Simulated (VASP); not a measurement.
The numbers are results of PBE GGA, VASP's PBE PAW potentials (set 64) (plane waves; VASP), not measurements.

VASP input:

File KPOINTS:
```
Automatic mesh
0
Gamma
1 1 1
0 0 0
```

POSCAR:
```
AlC36Si35
20.2553670
  0.2291235121  -0.3968535767   0.0000000000
  0.2291235121   0.3968535767   0.0000000000
  0.0000000000   0.0000000000   0.4999999955
Si C Al
35 36 1
Cartesian
  0.4579767329   0.0000443847   0.0002210318
  0.4580781092   0.0001735121   0.2496846365
  0.0752748073  -0.0444885189   0.3753652474
  0.0766035777   0.0439551107   0.1245001375
  0.3053245481  -0.2644442043   0.0002014868
  0.3053761839  -0.2645540064   0.2496555317
  0.1526502347   0.0892725244   0.3753163987
  0.1527053279   0.1764224013   0.1251336801
  0.3818544225  -0.1322789132   0.0001039051
  0.3818465639  -0.1322155127   0.2495973035
  0.2289842480   0.2205973601   0.3752405996
  0.2290953165   0.3087130198   0.1251648829
  0.3054643170   0.2644762861   0.0001645751
  0.0764670410  -0.1321935927   0.2496492820
  0.1526751373  -0.1762945720   0.3754374778
  0.1527930090  -0.0876745178   0.1244571696
  0.1526333586   0.0000558300   0.0000093393
  0.2298183731  -0.0445137246   0.3753545235
  0.2287196769   0.0440391267   0.1244834661
  0.2291873806   0.1324359061   0.0001525335
  0.2292258324   0.1323535749   0.2496308284
  0.3054146260   0.0883193402   0.3754031868
  0.3056182509   0.1764384114   0.1250965505
  0.1527363656  -0.2645076839   0.0000501333
  0.1527238167  -0.2644409519   0.2498696609
  0.2289334366  -0.3086168664   0.3754419908
  0.2290413584  -0.2204293632   0.1251360065
  0.2291703164  -0.1323470240   0.0002017158
  0.2290490915  -0.1322262441   0.2496523692
  0.3054641144  -0.1763076035   0.3752801793
  0.3055144690  -0.0880855106   0.1251281380
  0.3055312055   0.0000823311   0.0001868808
  0.3053793620   0.0002111103   0.2496760986
  0.3816348072  -0.0441070083   0.3752860124
  0.3817881001   0.0443419209   0.1251719406
  0.4576603852   0.0002529192   0.4070007267
  0.4581586678   0.0000707053   0.1563601471
  0.0720359219  -0.0464070611   0.2831134346
  0.0758533362   0.0443339919   0.0304025625
  0.3050218782  -0.2643451456   0.4069512830
  0.3054447175  -0.2645882065   0.1563100357
  0.1527204077   0.0931295809   0.2830645381
  0.1527064984   0.1763794120   0.0308944705
  0.3817715637  -0.1322548584   0.4063927454
  0.3818501723  -0.1322378457   0.1562988941
  0.2291393736   0.2205913288   0.2810100283
  0.2291224014   0.3086569644   0.0309295801
  0.3054124087   0.2642676209   0.4069360872
  0.0764598130  -0.1321497410   0.1563010721
  0.1527572816  -0.1762180874   0.2810965805
  0.1527297224  -0.0885617609   0.0303556506
  0.1525461892   0.0000885042   0.4061642480
  0.1526827571   0.0000985216   0.1523758335
  0.2331827983  -0.0463889408   0.2831242944
  0.2293899807   0.0443817764   0.0303737094
  0.2293521829   0.1325912400   0.4069395784
  0.2291458155   0.1323620366   0.1562675012
  0.3054630563   0.0883466284   0.2810805540
  0.3056094887   0.1763599859   0.0310949759
  0.3817789967   0.1324111181   0.4065865103
  0.1527335476  -0.2644249469   0.1565625686
  0.2290328702  -0.3086080621   0.2811214770
  0.2289581392  -0.2204721012   0.0311272313
  0.2290593238  -0.1326001401   0.4069760828
  0.2291078903  -0.1321563526   0.1563231725
  0.3054313733  -0.1763239152   0.2810500836
  0.3055212001  -0.0881201557   0.0309071241
  0.3056474458   0.0003107716   0.4069664207
  0.3053544916   0.0001485290   0.1563340312
  0.3816805114  -0.0440314118   0.2810559697
  0.3817476541   0.0443111243   0.0311657741
  0.1526253659   0.0000892305   0.2498119919
```

### INCAR
```
SYSTEM  =  AlC36Si35
PREC  =  Normal; ENCUT  =  400; LREAL  =  Auto
LASPH  =  .True.; ISYM  =  0; NELECT  =  285.0
EDIFF  =  1E-6; NELM  =  100; NELMIN  =  4
ALGO  =  Fast
ISMEAR  =  0; SIGMA  =  0.05
GGA  =  PE
ISPIN  =  2; MAGMOM  =  72*0.0139; NUPDOWN  =  1
LWAVE  =  .True.; LCHARG  =  .False.; LORBIT  =  11
LHYPERFINE  =  .True.
```

POTCAR, in this order: Si C Al (PBE.64 set). Program: vasp_gam. Read from the step before: WAVECAR.

Output

OSZICAR:
```
       N       E                     dE             d eps       ncg     rms          rms(c)
DAV:   1    -0.546652971123E+03   -0.54665E+03   -0.59145E-07   512   0.141E-03    0.538E-04
RMM:   2    -0.546652971104E+03    0.18514E-07   -0.68480E-08   284   0.659E-04    0.278E-04
RMM:   3    -0.546652971096E+03    0.78580E-08   -0.13739E-08   175   0.436E-04    0.167E-04
RMM:   4    -0.546652971092E+03    0.39872E-08   -0.12505E-08   167   0.420E-04
   1 F= -.54665297E+03 E0= -.54662881E+03  d E =-.483300E-01  mag=     1.0000
```

File OUTCAR:
```
------------------------ aborting loop because EDIFF is reached ----------------------------------------
  FORCE on cell =-STRESS in cart. coord.  units (eV):
  Direction    XX          YY          ZZ          XY          YZ          ZX
  --------------------------------------------------------------------------------------
  Total      -17.2457708    -17.1249578    -26.5024297     -0.1087456     -0.0269909      0.0181829
  in kB      -36.5656156    -36.3094601    -56.1921916     -0.2305695     -0.0572279      0.0385527
  external PRESSURE =     -43.0224225 kB  Pullay stress =       0.0000000 kB
  volume of cell :      755.65
      direct lattice vectors                 reciprocal lattice vectors
     4.640980826 -8.038414841  0.000000000     0.107735847 -0.062201318  0.000000000
     4.640980826  8.038414841  0.000000000     0.107735847  0.062201318  0.000000000
     0.000000000  0.000000000 10.127683410     0.000000000  0.000000000  0.098739263
 POSITION                                       TOTAL-FORCE (eV/Angst)
 -----------------------------------------------------------------------------------
      9.27649      0.00090      0.00448        -0.000389     -0.000893     -0.000191
      9.27854      0.00351      5.05745         0.021188     -0.006464     -0.002079
      1.52472     -0.90113      7.60316         0.019998     -0.001297     -0.022273
      1.55163      0.89033      2.52180         0.008547     -0.010654     -0.001621
      6.18446     -5.35641      0.00408         0.006097      0.001833     -0.013122
      6.18551     -5.35864      5.05686        -0.006139     -0.007088      0.004443
      3.09199      1.80825      7.60217        -0.012824     -0.004530     -0.011267
      3.09310      3.57350      2.53463         0.006944      0.003240     -0.006969
      7.73460     -2.67936      0.00210         0.001156      0.002893      0.008616
      7.73444     -2.67807      5.05568        -0.010684     -0.004085      0.005898
      4.63816      4.46828      7.60064        -0.000957      0.000839      0.004143
      4.64041      6.25310      2.53526         0.007918      0.002325     -0.009446
      6.18729      5.35706      0.00333        -0.015679     -0.000998      0.000450
      1.54887     -2.67763      5.05674         0.001166     -0.005338     -0.005403
      3.09249     -3.57091      7.60462         0.003237      0.009954     -0.005341
      3.09488     -1.77588      2.52093        -0.015487      0.005507      0.000870
      3.09164      0.00113      0.00019         0.000671      0.004381     -0.015075
      4.65506     -0.90164      7.60294        -0.003261      0.001687     -0.014984
      4.63280      0.89203      2.52146        -0.007167     -0.014151     -0.009238
      4.64227      2.68254      0.00309        -0.004445      0.003318      0.005640
      4.64305      2.68087      5.05636        -0.023488     -0.006182     -0.004441
      6.18629      1.78894      7.60393        -0.005468     -0.001631      0.011826
      6.19041      3.57382      2.53388        -0.011865      0.008127      0.007942
      3.09373     -5.35770      0.00102        -0.014804     -0.003334      0.019757
      3.09348     -5.35635      5.06120         0.001248      0.004880      0.018482
      4.63713     -6.25115      7.60472         0.015743      0.007903      0.001716
      4.63932     -4.46488      2.53468        -0.008303      0.003185      0.006451
      4.64193     -2.68074      0.00409        -0.006257     -0.004142     -0.008887
      4.63947     -2.67829      5.05680        -0.009822      0.012035      0.005613
      6.18729     -3.57118      7.60144        -0.004338     -0.003949     -0.003180
      6.18831     -1.78420      2.53452        -0.007361      0.004150      0.001658
      6.18865      0.00167      0.00379         0.005710      0.008064      0.001796
      6.18557      0.00428      5.05728        -0.003542      0.000789     -0.004909
      7.73015     -0.89340      7.60156         0.011805     -0.003482      0.001564
      7.73326      0.89816      2.53540        -0.000448     -0.011170      0.002832
      9.27008      0.00512      8.24395         0.012003     -0.003526     -0.007449
      9.28017      0.00143      3.16713         0.012786      0.008856     -0.007659
      1.45911     -0.93999      5.73457        -0.000558      0.009068      0.005805
      1.53644      0.89800      0.61582         0.017443     -0.001727      0.004123
      6.17833     -5.35441      8.24295         0.008764      0.003589      0.001770
      6.18689     -5.35933      3.16612         0.005208      0.003588      0.006369
      3.09341      1.88637      5.73358         0.004110     -0.000768      0.007924
      3.09313      3.57263      0.62578        -0.008878      0.014998      0.003367
      7.73292     -2.67887      8.23163         0.003240      0.010877      0.003816
      7.73452     -2.67853      3.16589        -0.003904     -0.000060      0.010464
      4.64130      4.46816      5.69196        -0.000967     -0.008615     -0.009847
      4.64096      6.25196      0.62649        -0.017298      0.007667     -0.004854
      6.18624      5.35284      8.24264        -0.003280      0.008058      0.003324
      1.54872     -2.67674      3.16594        -0.006313      0.003050      0.003104
      3.09415     -3.56936      5.69371        -0.009865     -0.009515      0.003487
      3.09360     -1.79385      0.61486         0.007858      0.013106      0.010308
      3.08988      0.00179      8.22701         0.011833      0.000066      0.001699
      3.09265      0.00200      3.08643        -0.002509      0.005904     -0.020784
      4.72320     -0.93963      5.73479         0.003097     -0.003634     -0.001701
      4.64638      0.89897      0.61523        -0.004525     -0.009591      0.005463
      4.64561      2.68568      8.24271         0.004203     -0.007477     -0.005545
      4.64143      2.68104      3.16526        -0.014484     -0.010636      0.015465
      6.18727      1.78949      5.69339        -0.004410     -0.019170      0.005006
      6.19023      3.57224      0.62984        -0.004678      0.003367      0.004024
      7.73307      2.68204      8.23556        -0.004747     -0.013643      0.010151
      3.09367     -5.35602      3.17123         0.004094     -0.010662      0.024893
      4.63914     -6.25097      5.69422         0.009237      0.005452     -0.003829
      4.63763     -4.46574      0.63049         0.008422      0.004645      0.007620
      4.63968     -2.68586      8.24345         0.002374      0.010967     -0.001814
      4.64066     -2.67688      3.16638        -0.007679      0.000627     -0.007109
      6.18662     -3.57151      5.69277         0.000885     -0.004377     -0.018626
      6.18844     -1.78491      0.62604        -0.004589     -0.004141     -0.000304
      6.19100      0.00629      8.24325         0.007368     -0.007324     -0.004008
      6.18507      0.00301      3.16660         0.003197     -0.004200     -0.002308
      7.73108     -0.89187      5.69289         0.014504      0.015932     -0.011716
      7.73244      0.89754      0.63127         0.010822     -0.006186     -0.003208
      3.09148      0.00181      5.06003         0.008534     -0.000288      0.001314
 -----------------------------------------------------------------------------------
    total drift:                                0.019635     -0.021000      0.215204
  FREE ENERGIE OF THE ION-ELECTRON SYSTEM (eV)
  ---------------------------------------------------
  free  energy   TOTEN  =      -546.6529710922 eV

  energy  without entropy=     -546.6046410625  energy(sigma->0) =     -546.62880608

 total charge

# of ion       s       p       d       tot
------------------------------------------
    1        0.693   0.966   0.000   1.659
    2        0.695   0.967   0.000   1.662
    3        0.696   0.964   0.000   1.660
    4        0.695   0.961   0.000   1.655
    5        0.693   0.966   0.000   1.659
    6        0.695   0.967   0.000   1.662
    7        0.696   0.964   0.000   1.660
    8        0.695   0.959   0.000   1.654
    9        0.692   0.962   0.000   1.654
   10        0.694   0.962   0.000   1.656
   11        0.696   0.960   0.000   1.656
   12        0.695   0.959   0.000   1.654
...
```
(Selected blocks of OUTCAR.)

At this cut-off the stress carries a Pulay error, which pulls relaxed volumes low. The cell is charged, with a uniform compensating background, and no correction is applied: the total energy and the pressure both carry an error from this, so the large negative pressure is not a property of the material.  The supercell is sampled at Γ alone, which is coarse: total energies, pressure and levels can be off, energies of defects by several tenths of an eV.

The cell is a supercell with a defect, built from SiC (4h): Al_Si, charge +2. Al on a Si site is an acceptor, so this charge is not one that it normally takes: the cell has three electrons too few to fill the valence band, and the holes lie in states at its top. The total moment was held at 1 μB, not found by the run.
